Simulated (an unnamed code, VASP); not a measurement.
# Ti (linear Ti chain) in two plane-wave programs, part 2 of 2

One calculation is typed for both programs; each brings its own data sets. How far apart do they land? The structure shown is the end of the unnamed-code relaxation below.

VASP 6.6.1 and the unnamed code.

So far: The structure; the unnamed code: relaxation, r2SCAN; VASP: single point, r2SCAN.

### 3. VASP: single point, r2SCAN (continued)

Level of this step: r2SCAN, spin-polarised from a ferromagnetic start; plane waves and PAW (Ti_sv) (VASP).

Numbers of over 12 decimals in the logs are rounded to 6 here.

From OUTCAR (step 3):

```text
ion  position               nearest neighbor table
   1  0.500  0.500  0.000-

  LATTYP: Found a simple tetragonal cell.
 ALAT       =     7.5000000000
 C/A-ratio  =     0.3672813382

 Subroutine GETGRP returns: Found 16 space group operations
 (whereof 16 operations were pure point group operations)

The static configuration has the point symmetry D_4h.

 Found     14 irreducible k-points:

   k-points           NKPTS =     14   k-points in BZ     NKDIM =     14   number of bands    NBANDS=     14

   dimension x,y,z NGX =    60 NGY =   60 NGZ =   24
   dimension x,y,z NGXF=   120 NGYF=  120 NGZF=   48

   ENCUT  =  550.0 eV  40.42 Ry    6.36 a.u.  14.34 14.34  5.27*2*pi/ulx,y,z

   NELECT =      12.0000    total number of electrons

 k-points in reciprocal lattice and weights: Automatic mesh
   0.00000000  0.00000000  0.00000000       0.037
   0.00000000  0.00000000  0.03703704       0.074
   0.00000000  0.00000000  0.07407407       0.074
   0.00000000  0.00000000  0.11111111       0.074
   0.00000000  0.00000000  0.14814815       0.074
   0.00000000  0.00000000  0.18518519       0.074
   0.00000000  0.00000000  0.22222222       0.074
   0.00000000  0.00000000  0.25925926       0.074
   0.00000000  0.00000000  0.29629630       0.074
[...]
0.00000000  0.00000000  0.44444444       0.074
   0.00000000  0.00000000  0.48148148       0.074

 average (electrostatic) potential at core
       1 -87.3716

 E-fermi :  -2.0588

 spin component 1
 k-point     1 :       0.0000    0.0000    0.0000
  band No.  band energies     occupation
    ...
      4     -37.2670      1.00000
      5      -5.7547      1.00000
      6      -3.0431      1.00000
      7      -2.3768      0.99828
      8      -2.3704      0.99804
      9      -1.1174      0.00000
     10      -1.1174      0.00000
     11      -0.6985      0.00000
     12      -0.6985      0.00000
     13       1.2269      0.00000
    ...

 k-point     2 :       0.0000    0.0000    0.0370
  band No.  band energies     occupation
    ...
      4     -37.2757      1.00000
      5      -5.7104      1.00000
      6      -3.0194      1.00000
      7      -2.3663      0.99787
      8      -2.3606      0.99762
      9      -1.2518      0.00000
     10      -1.2518      0.00000
     11      -0.5629      0.00000
     12      -0.5629      0.00000
     13       1.2516      0.00000
    ...

 k-point     3 :       0.0000    0.0000    0.0741
  band No.  band energies     occupation
    ...
      4     -37.3012      1.00000
      5      -5.5785      1.00000
      6      -2.9487      1.00000
      7      -2.3353      0.99605
      8      -2.3317      0.99576
      9      -1.4938      0.00001
     10      -1.4938      0.00001
     11      -0.3147      0.00000
     12      -0.3147      0.00000
     13       1.3257      0.00000
    ...

 k-point     4 :       0.0000    0.0000    0.1111
  band No.  band energies     occupation
    ...
      4     -37.3419      1.00000
      5      -5.3620      1.00000
      6      -2.8326      1.00000
      7      -2.2852      0.98932
      8      -2.2849      0.98926
      9      -1.7574      0.00241
     10      -1.7574      0.00241
     11      -0.0334      0.00000
     12      -0.0334      0.00000
     13       1.4491      0.00000
    ...

 k-point     5 :       0.0000    0.0000    0.1481
  band No.  band energies     occupation
    ...
      4     -37.3957      1.00000
      5      -5.0659      1.00000
      6      -2.6737      1.00000
      7      -2.2225      0.96352
      8      -2.2184      0.96052
      9      -2.0263      0.34293
     10      -2.0263      0.34293
     11       0.2743      0.00000
     12       0.2743      0.00000
     13       1.6221      0.00000
    ...

 k-point     6 :       0.0000    0.0000    0.1852
  band No.  band energies     occupation
    ...
      6      -2.4764      0.99976
      7      -2.2924      0.99074
      8      -2.2924      0.99074
      9      -2.1472      0.85421
     10      -2.1380      0.82973
     11       0.6117      0.00000
     12       0.6117      0.00000
     13       1.8447      0.00000
     14       2.7461      0.00000

  Total       -0.3103092     -0.3103092     -1.1949661      0.0000000      0.0000000      0.0000000
  in kB       -3.2086520     -3.2086520    -12.3561594      0.0000000      0.0000000      0.0000000
  external PRESSURE =      -6.2578212 kB  Pullay stress =       0.0000000 kB

  energy-cutoff  :      550.00
  volume of cell :      154.95
      direct lattice vectors                 reciprocal lattice vectors
     7.500000000  0.000000000  0.000000000     0.133333333  0.000000000  0.000000000
     0.000000000  7.500000000  0.000000000     0.000000000  0.133333333  0.000000000
     0.000000000  0.000000000  2.754610036     0.000000000  0.000000000  0.363027792

 POSITION                                       TOTAL-FORCE (eV/Angst)
 -----------------------------------------------------------------------------------
      3.75000      3.75000      0.00000         0.000000      0.000000      0.000000
 -----------------------------------------------------------------------------------
    total drift:                                0.000000      0.000000     -0.000000

  FREE ENERGIE OF THE ION-ELECTRON SYSTEM (eV)
  ---------------------------------------------------
  free  energy   TOTEN  =        -9.2124419073 eV

  energy  without entropy=       -9.1879432481  energy(sigma->0) =       -9.20019258

 total charge
# of ion       s       p       d       tot
------------------------------------------
    1        2.214   5.976   1.988  10.178

 magnetization (x)
# of ion       s       p       d       tot
------------------------------------------
    1        0.074   0.044   1.924   2.042

[... 6 further parts left out ...]
```

SCAN-type functionals tend to overstate the moments of itinerant magnets.

### 4. Comparison

Known differences besides the potentials themselves: VASP starts from the moments at which the unnamed code ended; VASP keeps PBE cores, the unnamed code makes them for the functional; the cutoff is 500 eV in the unnamed code and 550 eV in VASP; the unnamed code's pressure holds a Pulay correction, VASP's none; site moments are counted in spheres of each program's own size; in our runs with r2SCAN, forces from VASP's data set Ti_sv part from the unnamed code's all-electron ones, so neither program is the reference here. Total energies have different zeros and are not compared.

Compared:

```tsv
quantity	unnamed code	VASP	difference
pressure (GPa)	-0.27	-0.63	+0.36
total moment (μB)	3.04	3.05	-0.01
moment on Ti1 (μB)	2.08	2.04	+0.03
```

### 5. Outcome

- difference in total moment (single point, r2SCAN): -0.0076 μB

What this shows: The difference in total moment is -0.0076 μB (single point, r2SCAN). How closely two codes agree says nothing of how well the functional describes the real material.

Wall times of the underlying runs (r2SCAN, spin-polarised, Ti, 1 atom, k-mesh 1×1×27), on shared hosts:

| program | run | cutoff | hardware | wall time |
| --- | --- | --- | --- | --- |
| VASP | SCF | 550 eV | 1 MPI rank of Intel Xeon Platinum 8259CL at 2.50GHz (Skylake/Cascade Lake) | not given |
| unnamed code | cell relaxation | 500 eV | 4 threads of Arm Neoverse V2 | 14 s |

[Lines on the potential files, build, host, timing and source positions are cut from VASP's logs without a mark.]

[Logs are printed without paths, hosts, clocks, repeated set-up lines and the standing remarks that a program may print on its own settings, such as how far it seeks lower states.]

[Hosts, paths, dates, database ids (printed as entryN), source tags and the programs' standing remarks are cut or masked in the printed files.]

[VASP runs that did not converge can be left out without a line of their own.]
